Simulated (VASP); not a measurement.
All values below come from rev-vdW-DF2, VASP's PBE PAW potentials (set 64) (plane waves; VASP).

The input files of a VASP run:

INCAR:
```
SYSTEM = Cu
PREC = Accurate
ENCUT = 520
EDIFF = 1E-7
NELM = 100
ALGO = Normal
LREAL = .FALSE.
LASPH = .TRUE.
ISMEAR = 1
SIGMA = 0.1
GGA = MK
PARAM1 = 0.1234568
PARAM2 = 0.7114
ZAB_VDW = -1.8867
LUSE_VDW = .TRUE.
AGGAC = 0.0
LMAXMIX = 4
LWAVE = .FALSE.
LCHARG = .FALSE.
ISIF = 2
```

**KPOINTS**
```
Automatic mesh
0
Gamma
17 17 17
0 0 0
```

### POSCAR
```
Cu
2.5237970
  0.0000000000   0.7071066860   0.7071066860
  0.7071066860   0.0000000000   0.7071066860
  0.7071066860   0.7071066860   0.0000000000
Cu
1
Cartesian
  0.7071066860   0.0000000000   0.7071066860
```

POTCAR, in this order: Cu (PBE.64 set). Program: vasp_std.

Output

OSZICAR:
```
       N       E                     dE             d eps       ncg     rms          rms(c)
DAV:   1     0.374581913655E+02    0.37458E+02   -0.56453E+03  3074   0.207E+03
DAV:   2    -0.172816437911E+01   -0.39186E+02   -0.37205E+02  2988   0.195E+02
DAV:   3    -0.211672478452E+01   -0.38856E+00   -0.38770E+00  3520   0.285E+01
DAV:   4    -0.211946771450E+01   -0.27429E-02   -0.27427E-02  3647   0.214E+00
DAV:   5    -0.211949898933E+01   -0.31275E-04   -0.31274E-04  3535   0.181E-01    0.768E+00
DAV:   6    -0.155117727024E+01    0.56832E+00   -0.16150E+01  3117   0.951E+01    0.365E+00
DAV:   7    -0.122032132137E+01    0.33086E+00   -0.24316E+00  3174   0.367E+01    0.620E-01
DAV:   8    -0.120710953072E+01    0.13212E-01   -0.53698E-03  4065   0.104E+00    0.254E-01
DAV:   9    -0.120593938199E+01    0.11701E-02   -0.73601E-03  3322   0.186E+00    0.243E-02
DAV:  10    -0.120594813509E+01   -0.87531E-05   -0.23998E-05  4082   0.857E-02    0.993E-03
DAV:  11    -0.120594752041E+01    0.61468E-06   -0.27208E-06  3341   0.360E-02    0.450E-04
DAV:  12    -0.120594763965E+01   -0.11923E-06   -0.16725E-08  2063   0.176E-03    0.177E-04
DAV:  13    -0.120594764721E+01   -0.75661E-08   -0.60534E-09  1622   0.104E-03
   1 F= -.12059476E+01 E0= -.12059950E+01  d E =0.142100E-03
```

**OUTCAR**
```
------------------------ aborting loop because EDIFF is reached ----------------------------------------
  FORCE on cell =-STRESS in cart. coord.  units (eV):
  Direction    XX          YY          ZZ          XY          YZ          ZX
  --------------------------------------------------------------------------------------
  Total        0.3296932      0.3296932      0.3296932      0.0000000      0.0000000     -0.0000000
  in kB       46.4699825     46.4699825     46.4699825      0.0000000      0.0000000     -0.0000000
  external PRESSURE =      46.4699825 kB  Pullay stress =       0.0000000 kB
  volume of cell :       11.37
      direct lattice vectors                 reciprocal lattice vectors
     0.000000000  1.784593733  1.784593733    -0.280175813  0.280175813  0.280175813
     1.784593733  0.000000000  1.784593733     0.280175813 -0.280175813  0.280175813
     1.784593733  1.784593733  0.000000000     0.280175813  0.280175813 -0.280175813
 POSITION                                       TOTAL-FORCE (eV/Angst)
 -----------------------------------------------------------------------------------
      0.00000      0.00000      0.00000         0.000000      0.000000     -0.000000
 -----------------------------------------------------------------------------------
    total drift:                               -0.000000     -0.000000     -0.000000
  FREE ENERGIE OF THE ION-ELECTRON SYSTEM (eV)
  ---------------------------------------------------
  free  energy   TOTEN  =        -1.2059476472 eV

  energy  without entropy=       -1.2060897467  energy(sigma->0) =       -1.20599501
```
(Selected blocks of OUTCAR.)

OUTCAR:
```
 val. band max:        7.8780587845   @ k =  -0.4706   0.1176   0.0588

 cond. band min:       8.0403835038   @ k =  -0.3529   0.1765   0.0000


 Fermi energy:         8.0309691663

 k-point     1 :       0.0000    0.0000    0.0000
  band No.  band energies     occupation
      1      -1.7021      2.00000
      2       4.7348      2.00000
      3       4.7348      2.00000
      4       4.7348      2.00000
      5       5.6058      2.00000
      6       5.6058      2.00000
      7      30.9742      0.00000
      8      33.7282      0.00000
      9      33.7282      0.00000

 k-point     2 :       0.0588    0.0000    0.0000
  band No.  band energies     occupation
      1      -1.5724      2.00000
      2       4.7066      2.00000
      3       4.7601      2.00000
      4       4.7601      2.00000
      5       5.5957      2.00000
      6       5.5957      2.00000
      7      30.2454      0.00000
      8      32.2594      0.00000
      9      33.3272      0.00000

 k-point     3 :       0.1176    0.0000    0.0000
  band No.  band energies     occupation
      1      -1.1884      2.00000
      2       4.6310      2.00000
      3       4.8245      2.00000
      4       4.8245      2.00000
      5       5.5765      2.00000
      6       5.5765      2.00000
      7      27.5691      0.00000
      8      31.6818      0.00000
      9      32.6114      0.00000

 k-point     4 :       0.1765    0.0000    0.0000
  band No.  band energies     occupation
      1      -0.5682      2.00000
      2       4.5360      2.00000
      3       4.8899      2.00000
      4       4.8899      2.00000
      5       5.5835      2.00000
      6       5.5835      2.00000
      7      24.4678      0.00000
      8      31.4026      0.00000
      9      31.9434      0.00000

 k-point     5 :       0.2353    0.0000    0.0000
  band No.  band energies     occupation
      1       0.2466      2.00000
      2       4.4740      2.00000
      3       4.9057      2.00000
...
```

The crystal is Cu in the fcc structure, a metal: the space between the printed valence band maximum and conduction band minimum comes from the finite k-mesh and is no band gap. This cell is one point of a volume scan, at 0.97 of the reference volume.
